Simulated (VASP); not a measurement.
```xyz
2
Lattice="1.6052 -2.7803 0.0000 1.6052 2.7803 0.0000 0.0000 0.0000 5.1135" Properties=species:S:1:pos:R:3 pbc="T T T"
Mg     1.6052     0.9268     1.2784
Mg     1.6052    -0.9268     3.8352
```

Level of theory: PBE GGA, VASP's PBE PAW potentials (set 64) (plane waves; VASP). Run with 480 eV cut-off, 12×12×8 Γ-centred mesh, first-order Methfessel-Paxton smearing of 0.10 eV, potentials Mg.

Energy and stress use the plane-wave basis of the starting cell. The starting cell's c/a is clearly lower than that of real magnesium, which is close to the ideal ratio. This ratio is soft and sensitive to k-mesh and smearing, whose convergence wasn't tested here, so the volume is more trustworthy than a and c separately.

Problem. The ions, cell shape and volume at an external pressure of 2.0 GPa are relaxed. Give the cell that the relaxation ends in.

Solution. 
```xyz
2
Lattice="1.5796 -2.7359 0.0000 1.5796 2.7359 0.0000 0.0000 0.0000 5.0330" Properties=species:S:1:pos:R:3 pbc="T T T"
Mg     1.5796     0.9120     1.2583
Mg     1.5796    -0.9120     3.7748
```
Space group P6_3/mmc (194), at a tolerance of 0.03 Å.

Problem. How do energy and volume change from the first to the last step?

Solution. The energy (σ→0) changes by +6.5 meV/atom and the volume by -4.7 %, in 3 ionic steps.

```
step  E(σ→0) (eV)  max force (eV/Å)  pressure (GPa)  volume (Å³)
----  -----------  ----------------  --------------  -----------
1         -3.0115             0.000            0.04        45.64
2         -3.0021             0.000            1.67        43.83
3         -2.9984             0.000            1.99        43.50
```

The compound is Mg in the hcp structure. This run relaxes it under an external pressure of 2 GPa. Symmetry was kept, so distortions that lower it aren't found.
